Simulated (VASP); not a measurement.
All values below come from revPBE GGA, VASP's PBE PAW potentials (set 64) (plane waves; VASP).

VASP ran on this input.

**INCAR**
```
GGA = RE
SYSTEM = PtAl2
NELM = 100   ! most electronic steps
ALGO = Normal   ! blocked Davidson
ENCUT = 520
PREC = Accurate
LCHARG = .False.
LREAL = .False.   ! projection in real space or not
LMAXMIX = 6
EDIFF = 1E-7   ! SCF stop (eV)
LORBIT = 11
ICHARG = 11
LASPH = .True.
LWAVE = .False.
ISMEAR = 0
SIGMA = 0.05
```

File POSCAR:
```
PtAl2
4.2191270
  0.0000000000   0.7071067451   0.7071067451
  0.7071067451   0.0000000000   0.7071067451
  0.7071067451   0.7071067451   0.0000000000
Al Pt
2 1
Cartesian
  0.3535533725   0.3535533725   0.3535533725
  1.0606601176   1.0606601176   1.0606601176
  0.0000000000   0.0000000000   0.0000000000
```

KPOINTS:
```
k-points along high-symmetry lines
15
Line-mode
Reciprocal
  0.000000   0.000000   0.000000 ! GAMMA
  0.500000   0.000000   0.500000 ! X

  0.500000   0.000000   0.500000 ! X
  0.625000   0.250000   0.625000 ! U

  0.375000   0.375000   0.750000 ! K
  0.000000   0.000000   0.000000 ! GAMMA

  0.000000   0.000000   0.000000 ! GAMMA
  0.500000   0.500000   0.500000 ! L

  0.500000   0.500000   0.500000 ! L
  0.500000   0.250000   0.750000 ! W

  0.500000   0.250000   0.750000 ! W
  0.500000   0.000000   0.500000 ! X
```

POTCAR, in this order: Al Pt (PBE.64 set). Program: vasp_std. Read from the step before: CHGCAR.

The run wrote:

### OSZICAR
```
       N       E                     dE             d eps       ncg     rms          rms(c)
DAV:   1     0.548919030970E+02    0.54892E+02   -0.67582E+03  2176   0.113E+03
DAV:   2    -0.139046693788E+02   -0.68797E+02   -0.61123E+02  2588   0.186E+02
DAV:   3    -0.157500851270E+02   -0.18454E+01   -0.18316E+01  2780   0.309E+01
DAV:   4    -0.157662878460E+02   -0.16203E-01   -0.16195E-01  2536   0.338E+00
DAV:   5    -0.157665924682E+02   -0.30462E-03   -0.30460E-03  2788   0.478E-01
DAV:   6    -0.157666007793E+02   -0.83111E-05   -0.83097E-05  2620   0.773E-02
DAV:   7    -0.157666010318E+02   -0.25255E-06   -0.25361E-06  2776   0.136E-02
DAV:   8    -0.157666010399E+02   -0.80100E-08   -0.72288E-08  2100   0.240E-03
   1 F= -.15766601E+02 E0= -.15765910E+02  d E =-.138223E-02
```

OUTCAR:
```
 val. band max:        8.1051587414   @ k =   0.5000   0.4464   0.5536

 cond. band min:       8.1473457084   @ k =   0.2500   0.0000   0.2500



 k-point     1 :       0.0000    0.0000    0.0000
  band No.  band energies     occupation
      1      -2.3819      2.00000
      2       2.7274      2.00000
      3       2.7274      2.00000
      4       2.7274      2.00000
      5       4.0455      2.00000
      6       4.0455      2.00000
      7      10.4716      0.00000
      8      11.4251      0.00000
      9      11.4251      0.00000
     10      11.4251      0.00000
     11      12.8931      0.00000
     12      12.8931      0.00000

 k-point     2 :       0.0357    0.0000    0.0357
  band No.  band energies     occupation
      1      -2.3589      2.00000
      2       2.7120      2.00000
      3       2.7358      2.00000
      4       2.7358      2.00000
      5       4.0340      2.00000
      6       4.0511      2.00000
      7      10.4737      0.00000
      8      11.1953      0.00000
      9      11.1953      0.00000
     10      11.3040      0.00000
     11      12.9407      0.00000
     12      13.1368      0.00000

 k-point     3 :       0.0714    0.0000    0.0714
  band No.  band energies     occupation
      1      -2.2900      2.00000
      2       2.6670      2.00000
      3       2.7613      2.00000
      4       2.7613      2.00000
      5       3.9997      2.00000
      6       4.0673      2.00000
      7      10.4797      0.00000
      8      10.7228      0.00000
      9      10.7228      0.00000
     10      10.9660      0.00000
     11      13.0818      0.00000
     12      13.2576      0.00000

 k-point     4 :       0.1071    0.0000    0.1071
  band No.  band energies     occupation
      1      -2.1753      2.00000
      2       2.5963      2.00000
      3       2.8038      2.00000
      4       2.8038      2.00000
      5       3.9436      2.00000
      6       4.0936      2.00000
      7      10.1923      0.00000
...
```

The density is held fixed in this step, so its total energy and stress have no physical meaning. Unless said otherwise, spin-orbit coupling is left out, though it shifts the bands of the heavy elements here.

The compound is PtAl2 in the fluorite structure. It was relaxed first. It is a metal at this level: bands cross the Fermi level along the path. The "val. band max" and "cond. band min" lines only give the sampled levels nearest to the Fermi level, and their difference is no band gap.
